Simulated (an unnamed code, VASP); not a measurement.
# Cross-check of KMgCO3F between VASP and the unnamed code

Aim: how closely do two programs agree when they are given the same cell, functional and k mesh? The cell is generated by rule, not measured, and may not be a known phase. The cell is taken from a series of runs on this material, whose earlier steps may have relaxed, scaled, displaced or heated it; both programs get it as it stands.

Method: plane waves, with VASP 6.6.1 beside it; PBEsol, in the unnamed code.

The structure was built from a prototype and need not be the compound's stable phase.

## 1. Set-up

Symmetry: P-6m2, No. 187, hexagonal system. The conventional cell has a = 4.985 Å, b = 4.985 Å, c = 4.026 Å, α = 90.00°, β = 90.00°, γ = 120.00°. Nearest to K lie 6 O at 2.57 Å and 3 F at 2.88 Å. Nearest to Mg lie 2 F at 2.01 Å and 6 O at 2.50 Å. Nearest to C lie 3 O at 1.28 Å. O has 1 C at 1.28 Å and 2 Mg at 2.50 Å and 2 K at 2.57 Å nearest. Nearest to F lie 2 Mg at 2.01 Å and 3 K at 2.88 Å. Farther neighbours and most contacts between anions are not listed.

As a file:

```
K Mg C O F
1.0
     4.98484    0.00000    0.00000
    -2.49242    4.31700    0.00000
     0.00000    0.00000    4.02640
K Mg C O F
1 1 1 3 1
Cartesian
  0.0000 0.0000 0.0000
  2.4924 1.4390 2.0132
  0.0000 2.8780 2.0132
  0.0000 1.5963 2.0132
  -1.1100 3.5189 2.0132
  1.1100 3.5189 2.0132
  2.4924 1.4390 0.0000
```

## 2. VASP: zone-centre phonons, PBEsol

Second derivatives magnify differences that forces hide, and they need a tight electronic threshold.

Lines of VASP's logs that name or quote its potential files are left out.

Contents of INCAR:

```
SYSTEM = KMgCO3F
PREC = Accurate
ENCUT = 600
EDIFF = 1E-08
NELM = 120
ISMEAR = 0
SIGMA = 0.01
LREAL = .FALSE.
ALGO = Normal
GGA = PS
NBANDS = 27
LORBIT = 11
LWAVE = .FALSE.
LCHARG = .FALSE.
ISIF = 2
IBRION = 8
LEPSILON = .TRUE.
LASPH = .TRUE.
GGA_COMPAT = .FALSE.
EFERMI = MIDGAP
KPAR = 2
```

Contents of POSCAR:

```
KMgCO3F
1.0
    4.9848381654      0.0000028145      0.0000000000
   -2.4924215201      4.3169950777      0.0000000000
    0.0000000000      0.0000000000      4.0263984133
K Mg C O F
1 1 1 3 1
Direct
    0.0000000000      0.0000000000      0.0000000000
    0.6666666667      0.3333333333      0.5000000000
    0.3333333333      0.6666666667      0.5000000000
    0.1848804023      0.3697608046      0.5000000000
    0.1848804023      0.8151195977      0.5000000000
    0.6302391954      0.8151195977      0.5000000000
    0.6666666667      0.3333333333      0.0000000000
```

Contents of KPOINTS:

```
Automatic mesh
0
Gamma
6 6 8
0 0 0
```

PAW data sets: K_sv, Mg, C, O and F (PBE family, release 64).

Started as:

```bash
$ mpirun -np 2 vasp_std
```

Numbers of over 12 decimals in the logs are rounded to 6 here.

Log:

```text
[banner, memory and clock lines left out]
running    2 mpi-ranks, on    1 nodes
 distrk:  each k-point on    1 cores,    2 groups
 distr:  one band on    1 cores,    1 groups

 POSCAR found type information on POSCAR K MgC O F
 POSCAR found :  5 types and       7 ions
|                                                                             |
|               ----> ADVICE to this user running VASP <----                  |
|                                                                             |
|     You enforced a specific xc type in the INCAR file but a different       |
|     [... a line on the potential file left out ...]
|     I HOPE YOU KNOW WHAT YOU ARE DOING!                                     |
|                                                                             |

 LDA part: xc-table for (Slater+PW92), standard interpolation
 POSCAR, INCAR and KPOINTS ok, starting setup
 FFT: planning ... GRIDC
 FFT: planning ... GRID_SOFT
 FFT: planning ... GRID
 WAVECAR not read
 entering main loop
       N       E                     dE             d eps       ncg     rms          rms(c)
DAV:   1     0.304120656438E+03    0.30412E+03   -0.23455E+04  1890   0.159E+03
DAV:   2    -0.308100617190E+02   -0.33493E+03   -0.32594E+03  2283   0.365E+02
DAV:   3    -0.490378879868E+02   -0.18228E+02   -0.18168E+02  2388   0.865E+01
DAV:   4    -0.495940606733E+02   -0.55617E+00   -0.55568E+00  3368   0.119E+01
DAV:   5    -0.495961379991E+02   -0.20773E-02   -0.20771E-02  2460   0.811E-01    0.132E+01
DAV:   6    -0.456000636541E+02    0.39961E+01   -0.14257E+01  2081   0.243E+01    0.607E+00
DAV:   7    -0.454876532070E+02    0.11241E+00   -0.81098E-01  2504   0.558E+00    0.389E+00
DAV:   8    -0.454393525829E+02    0.48301E-01   -0.24954E-01  2328   0.327E+00    0.632E-01
DAV:   9    -0.454353344469E+02    0.40181E-02   -0.38341E-02  2510   0.117E+00    0.241E-01
DAV:  10    -0.454366707969E+02   -0.13364E-02   -0.43548E-03  2122   0.424E-01    0.111E-01
DAV:  11    -0.454372269072E+02   -0.55611E-03   -0.75529E-04  2213   0.181E-01    0.655E-02
DAV:  12    -0.454374394004E+02   -0.21249E-03   -0.27445E-04  2113   0.107E-01    0.998E-03
DAV:  13    -0.454374486703E+02   -0.92699E-05   -0.14422E-05  2577   0.258E-02    0.557E-03
DAV:  14    -0.454374506324E+02   -0.19621E-05   -0.30237E-06  2096   0.109E-02    0.157E-03
DAV:  15    -0.454374508083E+02   -0.17587E-06   -0.59146E-07  2484   0.567E-03    0.135E-03
DAV:  16    -0.454374507653E+02    0.42975E-07   -0.11283E-07  2356   0.251E-03    0.241E-04
DAV:  17    -0.454374507676E+02   -0.23133E-08   -0.85612E-09  1993   0.595E-04
   1 F= -.45437451E+02 E0= -.45437451E+02  d E =0.000000E+00
 Linear response reoptimize wavefunctions to high precision
DAV:   1    -0.454374507729E+02   -0.52619E-08   -0.24259E-09  1916   0.322E-04
DAV:   2    -0.454374507729E+02    0.77307E-11   -0.18475E-10  1248   0.854E-05
 Linear response G [H, r] |phi>, progress :
  Direction:   1
       N       E                     dE             d eps       ncg     rms
RMM:   1    -0.151218753101E+03   -0.15122E+03    0.38237E+02  4354   0.117E+02
RMM:   2    -0.136773651500E+03    0.14445E+02   -0.19001E+01  3376   0.268E+01
RMM:   3    -0.137210226727E+03   -0.43658E+00   -0.22172E+00  4076   0.633E+00
RMM:   4    -0.137289419789E+03   -0.79193E-01   -0.34574E-01  4340   0.190E+00
RMM:   5    -0.137306718624E+03   -0.17299E-01   -0.57508E-02  4280   0.730E-01
RMM:   6    -0.137309850848E+03   -0.31322E-02   -0.14644E-02  4521   0.328E-01
RMM:   7    -0.137310644640E+03   -0.79379E-03   -0.47330E-03  4458   0.158E-01
RMM:   8    -0.137310810407E+03   -0.16577E-03   -0.18219E-03  4743   0.833E-02
RMM:   9    -0.137310854340E+03   -0.43933E-04    0.81711E-04  4472   0.436E-02
RMM:  10    -0.137310871093E+03   -0.16753E-04   -0.73513E-04  4419   0.278E-02
RMM:  11    -0.137310869592E+03    0.15010E-05    0.22540E-03  4243   0.207E-02
RMM:  12    -0.137310869269E+03    0.32285E-06   -0.51954E-04  4175   0.175E-02
RMM:  13    -0.137310871081E+03   -0.18118E-05   -0.95869E-04  4090   0.160E-02
RMM:  14    -0.137310871091E+03   -0.10649E-07   -0.46531E-04  4021   0.153E-02
RMM:  15    -0.137310871716E+03   -0.62507E-06   -0.61131E-05  3937   0.149E-02
RMM:  16    -0.137310872674E+03   -0.95740E-06   -0.12836E-04  3846   0.147E-02
 Linear response G [H, r] |phi>, progress :
  Direction:   2
       N       E                     dE             d eps       ncg     rms
RMM:   1    -0.153081407431E+03   -0.15308E+03    0.36576E+02  4336   0.117E+02
RMM:   2    -0.138779001121E+03    0.14302E+02   -0.18293E+01  3347   0.266E+01
RMM:   3    -0.139214217598E+03   -0.43522E+00   -0.22095E+00  4010   0.622E+00
RMM:   4    -0.139295605300E+03   -0.81388E-01   -0.37078E-01  4275   0.186E+00
RMM:   5    -0.139310861760E+03   -0.15256E-01   -0.63388E-02  4288   0.720E-01
[...]
RMM:  19    -0.367538896281E+00    0.90604E-10   -0.13505E-07  9978   0.331E-04    0.335E-07
RMM:  20    -0.367538896167E+00    0.11406E-09   -0.12857E-07  9761   0.331E-04    0.421E-07
RMM:  21    -0.367538896149E+00    0.17920E-10   -0.13369E-07  9680   0.331E-04    0.397E-07
RMM:  22    -0.367538896168E+00   -0.18732E-10   -0.11315E-07  9739   0.331E-04    0.501E-07
RMM:  23    -0.367538896050E+00    0.11764E-09   -0.13790E-07  9783   0.331E-04    0.371E-07
RMM:  24    -0.367538896052E+00   -0.21023E-11   -0.94742E-08  9834   0.331E-04    0.434E-07
 first order change of Fermi-energy   0.17290E-03
 force on displaced ion       4 direction 3 :  -0.000   0.002  -5.321
 Born effective charge ion    4 direction 3 :  -0.000   0.000  -0.736
 Linear response progress:
  Degree of freedom:  10/ 11
       N       E                     dE             d eps       ncg     rms          rms(c)
RMM:   1    -0.535935467266E+00   -0.53594E+00    0.62750E-01  9940   0.277E+00
RMM:   2    -0.535429411943E+00    0.50606E-03   -0.48218E-03  8494   0.329E-01    0.793E-02
RMM:   3    -0.536632593862E+00   -0.12032E-02   -0.40372E-04  9148   0.821E-02    0.446E-02
RMM:   4    -0.538218339834E+00   -0.15857E-02   -0.28517E-04  9060   0.708E-02    0.999E-03
RMM:   5    -0.538245150356E+00   -0.26811E-04   -0.39261E-05 10771   0.183E-02    0.278E-03
RMM:   6    -0.538194696666E+00    0.50454E-04   -0.64234E-06 11595   0.641E-03    0.109E-03
RMM:   7    -0.538193026110E+00    0.16706E-05   -0.24154E-06 11807   0.286E-03    0.423E-04
RMM:   8    -0.538191703535E+00    0.13226E-05    0.15658E-06 12364   0.134E-03    0.215E-04
RMM:   9    -0.538190531295E+00    0.11722E-05    0.66984E-07 12308   0.755E-04    0.539E-05
RMM:  10    -0.538191204379E+00   -0.67308E-06    0.23283E-08 13003   0.459E-04    0.272E-05
RMM:  11    -0.538190984545E+00    0.21983E-06   -0.67900E-08 12586   0.357E-04    0.557E-06
RMM:  12    -0.538190993036E+00   -0.84911E-08   -0.10807E-07 13230   0.314E-04    0.314E-06
RMM:  13    -0.538191006574E+00   -0.13539E-07   -0.14552E-07 12668   0.296E-04    0.250E-06
RMM:  14    -0.538191005950E+00    0.62404E-09   -0.13423E-07 12239   0.290E-04    0.208E-06
[...]
RMM:  71    -0.538191010203E+00   -0.46949E-10   -0.17792E-07 11556   0.284E-04    0.137E-06
RMM:  72    -0.538191010231E+00   -0.27874E-10   -0.17741E-07 11533   0.284E-04    0.526E-07
RMM:  73    -0.538191010398E+00   -0.16728E-09   -0.17702E-07 11591   0.284E-04    0.802E-07
RMM:  74    -0.538191010404E+00   -0.52390E-11   -0.17665E-07 11541   0.284E-04    0.508E-07
RMM:  75    -0.538191010247E+00    0.15643E-09   -0.17608E-07 11523   0.284E-04    0.680E-07
RMM:  76    -0.538191010232E+00    0.14955E-10   -0.17768E-07 11527   0.284E-04    0.604E-07
RMM:  77    -0.538191010176E+00    0.56245E-10   -0.17521E-07 11527   0.284E-04    0.629E-07
RMM:  78    -0.538191010166E+00    0.98540E-11   -0.17709E-07 11514   0.284E-04    0.593E-07
 first order change of Fermi-energy  -0.11965E-05
 force on displaced ion       7 direction 1 :  -2.444   0.000   0.000
 Born effective charge ion    7 direction 1 :  -1.001  -0.000   0.000
 Linear response progress:
  Degree of freedom:  11/ 11
       N       E                     dE             d eps       ncg     rms          rms(c)
RMM:   1    -0.531853436954E+00   -0.53185E+00    0.77818E-01  4197   0.279E+00
RMM:   2    -0.533338102550E+00   -0.14847E-02   -0.48698E-03  3955   0.325E-01    0.110E-01
RMM:   3    -0.534666709896E+00   -0.13286E-02   -0.48452E-04  3815   0.906E-02    0.620E-02
RMM:   4    -0.536675091226E+00   -0.20084E-02   -0.59086E-04  3986   0.934E-02    0.134E-02
RMM:   5    -0.536542106435E+00    0.13298E-03   -0.28301E-05  4473   0.189E-02    0.184E-03
RMM:   6    -0.536518688316E+00    0.23418E-04   -0.36337E-06  4946   0.473E-03    0.837E-04
RMM:   7    -0.536514997593E+00    0.36907E-05   -0.71000E-07  4951   0.200E-03    0.184E-04
RMM:   8    -0.536514791781E+00    0.20581E-06   -0.30987E-07  5252   0.945E-04    0.848E-05
RMM:   9    -0.536514920560E+00   -0.12878E-06   -0.21423E-07  5358   0.555E-04    0.412E-05
RMM:  10    -0.536515027690E+00   -0.10713E-06    0.14185E-07  5373   0.387E-04    0.267E-05
RMM:  11    -0.536515115680E+00   -0.87990E-07   -0.82251E-08  5326   0.329E-04    0.272E-06
RMM:  12    -0.536515104770E+00    0.10909E-07   -0.10201E-07  5234   0.303E-04    0.198E-06
RMM:  13    -0.536515111546E+00   -0.67755E-08   -0.67839E-08  4913   0.293E-04    0.880E-07
 first order change of Fermi-energy  -0.89619E-04
 force on displaced ion       7 direction 3 :   0.000   0.000  -7.931
 Born effective charge ion    7 direction 3 :   0.000   0.000  -1.355
 Born effective charges drift removed
 Linear response finished
```

(Part 1 of 3 ends here.)

[Lines on the potential files, build, host, timing and source positions are cut from VASP's logs without a mark.]

[Logs are printed without paths, hosts, clocks, repeated set-up lines and the standing remarks that a program may print on its own settings, such as how far it seeks lower states.]

[Hosts, paths, dates, database ids (printed as entryN), source tags and the programs' standing remarks are cut or masked in the printed files.]

[VASP runs that did not converge can be left out without a line of their own.]
